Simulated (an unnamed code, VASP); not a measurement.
**Cross-check of Au between VASP and the unnamed code**

Aim: how closely do two programs agree when they are given the same cell, functional and k mesh? The structure shown is the end of the unnamed-code relaxation below.

Main program and level: unnamed code; plane waves, with VASP 6.6.1 beside it; PBEsol.

## (1) The starting structure

Symmetry: I4/mmm, No. 139, tetragonal system. Conventional cell: a = 2.873 Å, b = 2.873 Å, c = 4.124 Å, α = 90.00°, β = 90.00°, γ = 90.00°. Nearest to Au lie 12 Au at 2.87 to 2.89 Å.

Structure file:

```cif
data_structure
_symmetry_space_group_name_H-M 'I4/mmm'
_symmetry_Int_Tables_number 139
_cell_length_a 2.8730
_cell_length_b 2.8730
_cell_length_c 4.1243
_cell_angle_alpha 90.000
_cell_angle_beta 90.000
_cell_angle_gamma 90.000
_cell_volume 34.04
loop_
_atom_site_label
_atom_site_type_symbol
_atom_site_symmetry_multiplicity
_atom_site_Wyckoff_symbol
_atom_site_fract_x
_atom_site_fract_y
_atom_site_fract_z
_atom_site_occupancy
Au1 Au 2 a 0.00000 0.00000 0.00000 1
```

## (2) the unnamed code: relaxation, PBEsol

The unnamed code runs on its PAW soft_1 files.

This run makes the geometry at which the two programs are then compared.

input.yaml reads:

```yaml
crystal:
  lattice:
    - [2.880235365, 0.0, 0.0]
    - [0.0, 2.880235365, 0.0]
    - [0.0, 0.0, 4.12431177]
  atoms:
    - { symbol: Au, position: [0.0, 0.0, 0.0] }
    - { symbol: Au, position: [0.5, 0.5, 0.5] }
kpoints:
  mp_grid: { grid: [15, 15, 11] }
scf:
  occupations: { method: fermi_dirac, width: 0.05 }
hamiltonian:
  xc: pbesol
  pseudopotentials: { kind: paw, paw: { folder: soft_1 }, xc_functional: pbe }
basis:
  ecutwfc: 600
output:
  forces: true
  stress: true
relax:
  f_tol: 0.005
  max_steps: 70
  cell: { stress_tol: 0.02, p_target: 0, fix: [c, alpha, beta, gamma] }
```

On the command line:

```bash
> dft run input.yaml --threads 4 --pin off --max-ram 10240MiB --backend cpu --events-out ev --progress --plain --runs-dir out
```

Numbers of over 12 decimals in the logs are rounded to 6 here.

The log of the run:

```text
Engine: dft, aarch64-unknown-linux-gnu
Pseudopotentials: kind: paw
Pseudopotential: Au, paw, valence charge 19, recommended cutoff 420 eV (normal), soft_1/Au.paw
Functional definition: PBEsol
  exchange = pbesol_x
  correlation = pbesol_c
Crystal: 2 atoms, lattice volume = 34.214 Å³
Basis set: ecut = 600 eV, 1133 PW (Γ), exchange–correlation on 48×48×72 points (8 copies of the dense FFT grid, shifted against one another)
Bands: 23, of which v1, the nominal top of the filled ones, is band 19 counted from 1 (18 counted from 0)
Symmetry: 32 space group operations
Space group: I4/mmm (ITA 139), of the structure as read, at distance tolerance 3.2e-5 Å
k-points: 216 of 2475
Non-local potential: Au, projectors of the file, l = 0: 3, l = 1: 2, l = 2: 2, l = 3: 1
PAW form: soft (Blöchl's): semilocal exchange-correlation on the pseudo side does not see the compensation charge
PAW frozen core: Au, regenerated for the run's functional, and the local potential with it (the file was generated under x = pbe(κ = 0.804, μ = 0.219515), c = pbe(β = 0.066725))
PAW one-centre angular grid: Au, 590 points (default); XC on 64 Gauss nodes
Initial density: superposition of atomic densities (chi_scale 0.1, normalization cell)
Initial wavefunctions: pseudopotential atomic-orbital guess
Functional: x = pbesol(κ = 0.804, μ = 0.123457), c = pbesol(β = 0.046)
SCF iter   1: F=—  HF=-26018.334213 eV  |F-HF|=—  |Δ(HF+E_count)|=         —  Δρ=7.46e-2  dr2=2.10e0  ethr=3.10e-3  ⟨swp⟩=4.5  Hψ=18720  notcnv=0
preconditioner: auto → Kerker (q_TF=auto, 2.776 Å⁻¹)  [metal: Δε(μ)=0.008 eV  Ē_g=10.512 eV  σ=0.050 eV  W_gap=0.04  n_scr=14 (ndim 8)  ℏωp=29.8 eV  f_vac=0.000  D(μ)=0.53/eV (n_scr^D=2)]
SCF iter   2: F=—  HF=-26017.810548 eV  |F-HF|=—  |Δ(HF+E_count)|=   5.24e-1  Δρ=3.33e-2  dr2=4.07e-1  ethr=3.10e-3  ⟨swp⟩=2.8  Hψ=9628  notcnv=0  defer=12
SCF iter   3: F=—  HF=-26017.686510 eV  |F-HF|=—  |Δ(HF+E_count)|=   1.24e-1  Δρ=7.99e-3  dr2=1.28e-2  ethr=1.07e-3  ⟨swp⟩=2.0  Hψ=7973  notcnv=0  defer=12
SCF iter   4: F=—  HF=-26017.688138 eV  |F-HF|=—  |Δ(HF+E_count)|=   1.63e-3  Δρ=1.37e-3  dr2=3.55e-4  ethr=3.37e-5  ⟨swp⟩=2.3  Hψ=10343  notcnv=0  defer=12
SCF iter   5: F=—  HF=-26017.688205 eV  |F-HF|=—  |Δ(HF+E_count)|=   6.69e-5  Δρ=3.00e-4  dr2=3.27e-5  ethr=9.34e-7  ⟨swp⟩=2.0  Hψ=9050  notcnv=0  defer=12
SCF iter   6: F=—  HF=-26017.688207 eV  |F-HF|=—  |Δ(HF+E_count)|=   2.57e-6  Δρ=6.98e-5  dr2=1.52e-6  ethr=8.60e-8  ⟨swp⟩=2.1  Hψ=7102  notcnv=0  defer=12
SCF iter   7: F=-26017.688207 eV  HF=-26017.688207 eV  |F-HF|=1.02e-10  |Δ(HF+E_count)|=   1.01e-7  Δρ=8.74e-6  dr2=1.73e-8  ethr=2.63e-10  ⟨swp⟩=4.0  Hψ=16491  notcnv=0
SCF 1 converged in 7 iterations: F = -26017.688207 eV  dr2 = 1.73e-8
  greatest PAW one-centre occupation: 1.000 electrons in one spin orbital (limit 2), on the Au atom at site 1 (counted from 0), in its partial waves of l = 0
relax step   1: F+E_penalty+E_count = -26017.68820738 eV  Δ(F+E_penalty+E_count) = +0.000e0 eV  max|allowed force component| = 1.459e-29 eV/Å  Δτ_max = 0.0000 Å  P = -1.029 GPa  Ω = 34.214 Å³  fix = [c, alpha, beta, gamma]  reactions: c -1.212 GPa  (7 SCF iters, dr2 threshold 1.00e-7 eV, accepted)
[...]
relax step   2: F+E_penalty+E_count = -26017.68740899 eV  Δ(F+E_penalty+E_count) = +7.984e-4 eV  max|allowed force component| = 7.100e-30 eV/Å  Δτ_max = 0.0000 Å  P = +1.334 GPa  Ω = 33.763 Å³  energy of the carried Pulay correction = +1.103e-5 eV  fix = [c, alpha, beta, gamma]  (4 SCF iters, dr2 threshold 2.00e-7 eV, rejected (line search))
[...]
relax step   3: F+E_penalty+E_count = -26017.68872524 eV  Δ(F+E_penalty+E_count) = -5.179e-4 eV  max|allowed force component| = 9.442e-30 eV/Å  Δτ_max = 0.0000 Å  P = -0.157 GPa  Ω = 34.043 Å³  energy of the carried Pulay correction = +4.158e-6 eV  fix = [c, alpha, beta, gamma]  reactions: c -0.433 GPa  (8 SCF iters, accepted)
[...]
relax step   4: F+E_penalty+E_count = -26017.68872211 eV  Δ(F+E_penalty+E_count) = +3.131e-6 eV  max|allowed force component| = 1.972e-30 eV/Å  Δτ_max = 0.0000 Å  P = -0.158 GPa  Ω = 34.043 Å³  fix = [c, alpha, beta, gamma]  reactions: c -0.433 GPa  stress off target by 2.00e-2 GPa on what of the cell is left free  SCF on the basis re-selected at this cell (its energy is not comparable with the rows above)  (3 SCF iters)
basis re-selected at this cell: Δ(F+E_penalty+E_count) = +3.131e-6 eV, ΔP = -0.000 GPa vs the last step (what re-selecting the basis moved, of the pressure what is left beyond the Pulay correction that the steps carried, after the strain that the cell walked since its last selection, with what the two solves' SCF thresholds leave and, on support functions, any second-order correction that the steps lacked; it is no m [...]
SCF converged after 3 iterations
Free energy (F): -26017.688722 eV
Harris-Foulkes:  -26017.688722 eV  (|F-HF|=1.46e-11)
Internal energy: -26017.684095 eV  (E = F + TS)
E sigma→0 (E₀):  -26017.686409 eV
Entropy (-TS):   -0.004627 eV (-2.314 meV/atom)
Fermi energy:    20.483806 eV
--- Per-component energies (eV) ---
  E_band       = -422.786816
  E_kinetic    = 1155.653265
  E_local      = -3399.770162  (includes V_loc(G=0)·N_el)
  E_nonlocal   = 202.904590
  E_hartree    = 1468.331472
  E_xc         = -428.087407
  E_vxc        = -521.945292  (∫ρ·V_xc dr)
  E_paw        = -19180.688168  (= ΣΔE_a)
  E_vpaw       = -796.291979  (= ΣTr[D̂ρ^β])
  E_aug_tail   = -0.000215  (compensation charges beyond the density's cutoff)
  E_ewald      = -5836.646523
  E_core_change = 0.619054  (= ΣΔE_core)
  E_smearing   = -0.004627  (= −TS)
  E_closure    = 0.000000  (closes the sum)
  Σ components = -26017.688722   (vs F -26017.688722, Δ=0.00e0)
--- Forces (eV/Å), atoms counted from 1 ---
  atom   1  Au     0.00000000     0.00000000     0.00000000
  atom   2  Au     0.00000000    -0.00000000     0.00000000
  max |Σ_I F_I| component: 1.01e-28 eV/Å
--- Stress (GPa, compression-positive) ---
       -0.019969      -0.000000       0.000000
       -0.000000      -0.019969       0.000000
        0.000000       0.000000      -0.432833
  P = ⅓ Tr σ = -0.1576 GPa (-1.576 kbar)
--- Relaxed structure (3 steps of the walk, 2 accepted, 1 SCFs on fresh bases) ---
  F+E_penalty+E_count = -26017.68872211 eV   max|allowed force component| = 1.972e-30 eV/Å   (the final SCF, on the basis selected at the relaxed cell)
  cell:  # Å, volume = 34.0432 Å³
    - [2.873027, 0.0, 0.0]
    - [0.0, 2.873027, 0.0]
    - [0.0, 0.0, 4.12431177]
  atoms:
    - { symbol: Au, position: [0.0, 0.0, 0.0] }
    - { symbol: Au, position: [0.5, 0.5, 0.5] }
```

The job ended after 11 s (4 threads of Arm Neoverse V1, shared host; peak memory 0.5 GiB).

In the SCF lines HF is the Harris–Foulkes energy and dr2 the Hartree energy of the density residual, in eV; the loop may stop once dr2 is under the threshold and the program's other checks hold. Hψ counts applications of the Hamiltonian.

## (3) VASP: single point, PBEsol

The same cell, functional, mesh and smearing now go to VASP, with its own data sets.

Lines of VASP's logs that name or quote its potential files are left out.

INCAR reads:

```
SYSTEM = Au
ALGO = Normal
EDIFF = 1E-6
ENCUT = 520
GGA = PS
ISIF = 2
ISMEAR = -1
LASPH = .TRUE.
LCHARG = .FALSE.
LREAL = .FALSE.
LWAVE = .FALSE.
NBANDS = 18
NELM = 80
PREC = Accurate
SIGMA = 0.05
```

POSCAR reads:

```
Au
1.0
    2.8730265198      0.0000000000      0.0000000000
    0.0000000000      2.8730265198      0.0000000000
    0.0000000000      0.0000000000      4.1243117700
Au
2
Direct
    0.0000000000      0.0000000000      0.0000000000
    0.5000000000      0.5000000000      0.5000000000
```

KPOINTS reads:

```
k-points
0
G
  15 15 11
  0 0 0
```

Potentials, in the order of the species: Au (PBE family, release 64).

On the command line:

```bash
> mpirun -np 1 vasp_std > vasp.out
```

The log of the run:

```text
[banner, memory and clock lines left out]
POSCAR found type information on POSCAR Au
 POSCAR found :  1 types and       2 ions
|                                                                             |
|                                                                             |
|     You enforced a specific xc type in the INCAR file but a different       |
|     [... a line on the potential file left out ...]
|     I HOPE YOU KNOW WHAT YOU ARE DOING!                                     |
|                                                                             |

 LDA part: xc-table for (Slater+PW92), standard interpolation
 POSCAR, INCAR and KPOINTS ok, starting setup
 FFT: planning ... GRIDC
 FFT: planning ... GRID_SOFT
 FFT: planning ... GRID
 WAVECAR not read
 entering main loop
N       E                     dE             d eps       ncg     rms          rms(c)
DAV:   1     0.121320588321E+03    0.12132E+03   -0.11545E+04  8056   0.117E+03
DAV:   2    -0.645587949512E+01   -0.12778E+03   -0.12169E+03  8272   0.259E+02
DAV:   3    -0.852359621275E+01   -0.20677E+01   -0.20574E+01  9080   0.333E+01
DAV:   4    -0.853261389085E+01   -0.90177E-02   -0.90167E-02  8472   0.234E+00
DAV:   5    -0.853269321880E+01   -0.79328E-04   -0.79326E-04  8638   0.233E-01    0.136E+01
DAV:   6    -0.790383355963E+01    0.62886E+00   -0.11522E+00  8166   0.986E+00    0.840E+00
DAV:   7    -0.785765308133E+01    0.46180E-01   -0.12002E-01  8754   0.315E+00    0.362E+00
DAV:   8    -0.785192249063E+01    0.57306E-02   -0.92181E-03  8408   0.814E-01    0.453E-01
DAV:   9    -0.785188364063E+01    0.38850E-04   -0.50065E-05  8776   0.615E-02    0.205E-02
DAV:  10    -0.785189153353E+01   -0.78929E-05   -0.19250E-06  7710   0.137E-02    0.391E-03
DAV:  11    -0.785189157390E+01   -0.40368E-07   -0.25658E-07  4424   0.418E-03
   1 F= -.78518916E+01 E0= -.78495656E+01  d E =-.465188E-02
```

Hardware: 1 MPI rank of an x86-64 processor (model not recorded), shared host.

From OUTCAR (step 3):

```text
 ion  position               nearest neighbor table
   1  0.000  0.000  0.000-   2 2.89   2 2.89   2 2.89   2 2.89   2 2.89   2 2.89   2 2.89   2 2.89

   2  0.500  0.500  0.500-   1 2.89   1 2.89   1 2.89   1 2.89   1 2.89   1 2.89   1 2.89   1 2.89

   2 primitive cells build up your supercell.

   2 primitive cells build up your supercell.

----------------------------------------------------------------------------------------

  volume of cell :      17.0216

  direct lattice vectors                    reciprocal lattice vectors
     1.436513260 -1.436513260 -2.062155885     0.348065008  0.000000000 -0.242464696
    -1.436513260  1.436513260 -2.062155885    -0.000000000  0.348065008 -0.242464696
     1.436513260  1.436513260  2.062155885     0.348065008  0.348065008  0.000000000

 Following reciprocal coordinates:
            Coordinates               Weight
  0.000000  0.000000  0.000000      1.000000
  0.066667  0.000000  0.000000      4.000000
  0.133333  0.000000  0.000000      4.000000
  0.200000  0.000000  0.000000      4.000000
  0.266667  0.000000  0.000000      4.000000
  0.333333  0.000000  0.000000      4.000000
  0.400000  0.000000  0.000000      4.000000
  0.466667  0.000000  0.000000      4.000000
  0.066667  0.066667  0.000000      4.000000
  0.133333  0.066667  0.000000      8.000000
  0.200000  0.066667  0.000000      8.000000
  0.266667  0.066667  0.000000      8.000000
  0.333333  0.066667  0.000000      8.000000
  0.400000  0.066667  0.000000      8.000000
  0.466667  0.066667  0.000000      8.000000
[...]
13      15.6660      0.00000
     14      16.1835      0.00000
     15      21.3359      0.00000
     16      22.7643      0.00000
     17      23.1378      0.00000
     18      27.1612      0.00000

 k-point    14 :       0.4000    0.0667    0.0000
  band No.  band energies     occupation
      1       2.4194      2.00000
      2       3.4115      2.00000
      3       3.8622      2.00000
      4       4.0911      2.00000
      5       4.2523      2.00000
      6       4.5956      2.00000
      7       5.6903      2.00000
      8       5.7807      2.00000
      9       5.8615      2.00000
     10       6.7208      2.00000
     11       7.7530      2.00000
     12      10.7545      0.00000
     13      16.3957      0.00000
     14      17.1321      0.00000
     15      19.7051      0.00000
     16      21.7094      0.00000
     17      23.8418      0.00000
     18      26.0998      0.00000

 k-point    15 :       0.4667    0.0667    0.0000
  band No.  band energies     occupation
      1       3.0317      2.00000
      2       3.4039      2.00000
      3       3.8801      2.00000
      4       4.0067      2.00000
      5       4.1726      2.00000
      6       4.3615      2.00000
      7       5.7147      2.00000
      8       5.7714      2.00000
      9       6.0917      2.00000
     10       6.4100      2.00000
     11       8.6309      2.00000
     12       9.6430      0.00855
     13      17.0921      0.00000
     14      18.2351      0.00000
     15      18.6468      0.00000
     16      20.1857      0.00000
     17      24.6801      0.00000
     18      25.3390      0.00000

 k-point    16 :       0.1333    0.1333    0.0000
  band No.  band energies     occupation
      1       0.1811      2.00000
      2       2.7223      2.00000
      3       2.9961      2.00000
      4       4.2456      2.00000
      5       4.9057      2.00000
      6       5.0121      2.00000
      7       5.7541      2.00000
      8       5.8307      2.00000
      9       6.2922      2.00000
     10       6.6945      2.00000
     11       7.6579      2.00000
     12      12.4841      0.00000
     13      14.2578      0.00000
     14      18.2269      0.00000
     15      18.9319      0.00000
     16      24.7593      0.00000
     17      26.1376      0.00000
     18      26.8952      0.00000

 [... further k-points ...]

------------------------ aborting loop because EDIFF is reached ----------------------------------------

  FORCE on cell =-STRESS in cart. coord.  units (eV):
  Direction    XX          YY          ZZ          XY          YZ          ZX
  --------------------------------------------------------------------------------------
  augment   135.27713   135.27713   135.33774     0.00000     0.00000     0.00000
  -------------------------------------------------------------------------------------
  Total       -0.0628495     -0.0628495     -0.1469755      0.0000000      0.0000000      0.0000000
  in kB       -2.9578895     -2.9578895     -6.9171110      0.0000000      0.0000000      0.0000000
  external PRESSURE =      -4.2776300 kB  Pullay stress =       0.0000000 kB

 VOLUME and BASIS-vectors are now :
 -----------------------------------------------------------------------------
  energy-cutoff  :      520.00
  volume of cell :       34.04
      direct lattice vectors                 reciprocal lattice vectors
     2.873026520  0.000000000  0.000000000     0.348065008  0.000000000  0.000000000
     0.000000000  2.873026520  0.000000000     0.000000000  0.348065008  0.000000000
     0.000000000  0.000000000  4.124311770     0.000000000  0.000000000  0.242464696

 POSITION                                       TOTAL-FORCE (eV/Angst)
 -----------------------------------------------------------------------------------
      0.00000      0.00000      0.00000         0.000000      0.000000     -0.000000
      1.43651      1.43651      2.06216        -0.000000     -0.000000      0.000000
 -----------------------------------------------------------------------------------
    total drift:                                0.000000      0.000000     -0.000000

  FREE ENERGIE OF THE ION-ELECTRON SYSTEM (eV)
  ---------------------------------------------------
  free  energy   TOTEN  =        -7.8518915739 eV

  energy  without entropy=       -7.8472396904  energy(sigma->0) =       -7.84956563

[... 8 further parts left out ...]
```

The run ends at a pressure of -0.43 GPa.

## (4) Comparison

Known differences besides the potentials themselves: the data sets hold 38 valence electrons in the unnamed code (on its PAW soft_1 files) and 22 in VASP; the cutoff is 600 eV in the unnamed code and 520 eV in VASP; the unnamed code makes its cores anew for this functional, VASP keeps those of its PBE data sets; the unnamed code's pressure holds a Pulay correction, VASP's none. Total energies have different zeros and are not compared.

Compared:

| quantity | unnamed code | VASP | difference |
| --- | --- | --- | --- |
| pressure (GPa) | -0.16 | -0.43 | +0.27 |

## (5) Outcome

| Property | Result |
| --- | --- |
| difference in pressure (single point, PBEsol) | 0.27 GPa |

What this shows: The difference in pressure is 0.27 GPa (single point, PBEsol), within the 1 GPa picked in this series as the mark of a large difference. The data sets hold unlike numbers of valence electrons (38 in the unnamed code and 22 in VASP), so part of the differences may come from the potentials. Such differences can come from data sets, numerical settings and the points named under the comparisons, not from the functional's error against experiment.

[Lines on the potential files, build, host, timing and source positions are cut from VASP's logs without a mark.]

[Logs are printed without paths, hosts, clocks, repeated set-up lines and the standing remarks that a program may print on its own settings, such as how far it seeks lower states.]

[Hosts, paths, dates, database ids (printed as entryN), source tags and the programs' standing remarks are cut or masked in the printed files.]

[VASP runs that did not converge can be left out without a line of their own.]
